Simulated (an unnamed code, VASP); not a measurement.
# C ((8,0) C nanotube): VASP beside the unnamed code, part 2 of 2

Aim: how closely do two programs agree when they are given the same cell, functional and k mesh? Of the first pair: The structure shown is the start of the unnamed-code relaxation below; VASP solves that cell, so the two are compared at the walk's first step.

VASP 6.6.1 and the unnamed code.

So far. Step 4 (Comparison): The forces differ by 9.1 meV/Å r.m.s., which is 2.6 % of the r.m.s. force of 0.346 eV/Å (both taken over all components). Step 5 (unnamed code: relaxation, PBE): This is the run of step 2 again, met here at its other cell.

**6. VASP: single point, PBE, cell relaxed in part, pair 2**

Level of this step: PBE; plane waves and PAW (C) (VASP).

The same cell, functional, mesh and smearing now go to VASP, with its own data sets.

File INCAR:

```
SYSTEM = C
PREC = Accurate
ENCUT = 600
EDIFF = 1E-06
NELM = 120
ISMEAR = -1
SIGMA = 0.05
LREAL = Auto
ALGO = Normal
GGA = PE
NBANDS = 88
LORBIT = 11
LWAVE = .FALSE.
LCHARG = .FALSE.
ISIF = 2
LASPH = .TRUE.
GGA_COMPAT = .FALSE.
EFERMI = MIDGAP
KPAR = 4
```

File POSCAR:

```
C
1.0
   13.0630000000      0.0000000000      0.0000000000
    0.0000000000     13.0630000000      0.0000000000
    0.0000000000      0.0000000000      4.2668441808
C
32
Direct
    0.2561803119      0.5000000000      0.0006247099
    0.3275893799      0.6724106201      0.0006299309
    0.3275893799      0.3275893799      0.0006299309
    0.5000000000      0.7438196881      0.0006247099
    0.5000000000      0.2561803119      0.0006247099
    0.6724106201      0.6724106201      0.0006299309
    0.6724106201      0.3275893799      0.0006299309
    0.7438196881      0.5000000000      0.0006247099
    0.2561803119      0.5000000000      0.3327086235
    0.3275893799      0.6724106201      0.3327034024
    0.3275893799      0.3275893799      0.3327034024
    0.5000000000      0.7438196881      0.3327086235
    0.5000000000      0.2561803119      0.3327086235
    0.6724106201      0.6724106201      0.3327034024
    0.6724106201      0.3275893799      0.3327034024
    0.7438196881      0.5000000000      0.3327086235
    0.2747347734      0.5933084343      0.5006255312
    0.2747347734      0.4066915657      0.5006255312
    0.4066915657      0.7252652266      0.5006255312
    0.4066915657      0.2747347734      0.5006255312
    0.5933084343      0.7252652266      0.5006255312
    0.5933084343      0.2747347734      0.5006255312
    0.7252652266      0.5933084343      0.5006255312
    0.7252652266      0.4066915657      0.5006255312
    0.2747347734      0.5933084343      0.8327078022
    0.2747347734      0.4066915657      0.8327078022
    0.4066915657      0.7252652266      0.8327078022
    0.4066915657      0.2747347734      0.8327078022
    0.5933084343      0.7252652266      0.8327078022
    0.5933084343      0.2747347734      0.8327078022
    0.7252652266      0.5933084343      0.8327078022
    0.7252652266      0.4066915657      0.8327078022
```

File KPOINTS:

```
Automatic mesh
0
Gamma
1 1 19
0 0 0
```

The projector-augmented-wave data sets are C (PBE family, release 64).

On the command line:

```
mpirun -np 4 vasp_std
```

What it wrote:

```text
[... set-up lines as in an earlier step ...]
 entering main loop
       N       E                     dE             d eps       ncg     rms          rms(c)
DAV:   1     0.103940336829E+04    0.10394E+04   -0.58644E+04  1776   0.134E+03
DAV:   2    -0.154182631577E+03   -0.11936E+04   -0.11348E+04  2520   0.300E+02
DAV:   3    -0.303990764880E+03   -0.14981E+03   -0.14852E+03  2128   0.108E+02
DAV:   4    -0.308492884504E+03   -0.45021E+01   -0.44819E+01  2288   0.220E+01
[...]
DAV:  18    -0.288917032986E+03   -0.24667E-05   -0.30734E-06  1592   0.408E-03    0.128E-03
DAV:  19    -0.288917034621E+03   -0.16358E-05   -0.17466E-07  1328   0.135E-03    0.568E-04
DAV:  20    -0.288917035394E+03   -0.77289E-06   -0.77231E-08  1288   0.759E-04
   1 F= -.28891704E+03 E0= -.28891683E+03  d E =-.419973E-03
```

OUTCAR, selected parts (step 6):

```text
  Total       -0.0847735     -0.0847735      0.3455683      0.0000000      0.0000000      0.0000000
  in kB       -0.1865425     -0.1865425      0.7604171      0.0000000      0.0000000      0.0000000
  external PRESSURE =       0.1291107 kB  Pullay stress =       0.0000000 kB

 POSITION                                       TOTAL-FORCE (eV/Angst)
 -----------------------------------------------------------------------------------
      3.34648      6.53150      0.00267        -0.013892      0.000000     -0.004879
      4.27930      8.78370      0.00269        -0.009958      0.009958     -0.004602
      4.27930      4.27930      0.00269        -0.009958     -0.009958     -0.004602
      6.53150      9.71652      0.00267        -0.000000      0.013892     -0.004879
      6.53150      3.34648      0.00267        -0.000000     -0.013892     -0.004879
      8.78370      8.78370      0.00269         0.009958      0.009958     -0.004602
      8.78370      4.27930      0.00269         0.009958     -0.009958     -0.004602
      9.71652      6.53150      0.00267         0.013892      0.000000     -0.004879
      3.34648      6.53150      1.41962        -0.013892      0.000000      0.004879
      4.27930      8.78370      1.41959        -0.009958      0.009958      0.004602
      4.27930      4.27930      1.41959        -0.009958     -0.009958      0.004602
      6.53150      9.71652      1.41962        -0.000000      0.013892      0.004879
      6.53150      3.34648      1.41962        -0.000000     -0.013892      0.004879
      8.78370      8.78370      1.41959         0.009958      0.009958      0.004602
[...]
-----------------------------------------------------------------------------------
    total drift:                                0.000000      0.000000     -0.000001

  FREE ENERGIE OF THE ION-ELECTRON SYSTEM (eV)
  ---------------------------------------------------
  free  energy   TOTEN  =      -288.9170353943 eV

  energy  without entropy=     -288.9166154211  energy(sigma->0) =     -288.91682541

[... 1 part as in an earlier step ...]

[... 2 further parts left out ...]
[key lines of the parts left out:]
E-fermi :  -0.9653
```

**7. Comparison**

What differs besides the data sets and the points named for the pairs above, as far as they apply: the cutoff is 420 eV in the unnamed code and 600 eV in VASP (PREC = Accurate, projectors in real space); the unnamed code's pressure holds a Pulay correction, VASP's none. Total energies have different zeros and are not compared.

The two programs side by side:

| quantity | unnamed code | VASP | difference |
| --- | --- | --- | --- |
| pressure (GPa) | 0.00 | 0.01 | -0.02 |
| gap on the k mesh (eV) | 0.583 | 0.579 | +0.004 |

The largest component of a force difference here is 14 meV/Å. A gap on the mesh is an upper bound, since the band edges may lie between its points.

**8. Summary of results**

```yaml
r_m_s_force_difference_single_point_pbe_start_cell_pair_1: 2.6 % of the r.m.s. force
difference_in_gap_on_the_k_mesh_single_point_pbe_cell_relaxed_in_part_pair_2: 0.0041 eV
r_m_s_force_difference_single_point_pbe_cell_relaxed_in_part_pair_2: 7.9 meV/Å
```

What this shows: The r.m.s. force difference is 2.6 % of the r.m.s. force (single point, PBE, start cell, pair 1), within the 3 % picked in this series as the mark of a large difference. Such differences can come from data sets, numerical settings and the points named under the comparisons, not from the functional's error against experiment.

[Lines on the potential files, build, host, timing and source positions are cut from VASP's logs without a mark.]

[Logs are printed without paths, hosts, clocks, repeated set-up lines and the standing remarks that a program may print on its own settings, such as how far it seeks lower states.]

[Hosts, paths, dates, database ids (printed as entryN), source tags and the programs' standing remarks are cut or masked in the printed files.]

[VASP runs that did not converge can be left out without a line of their own.]
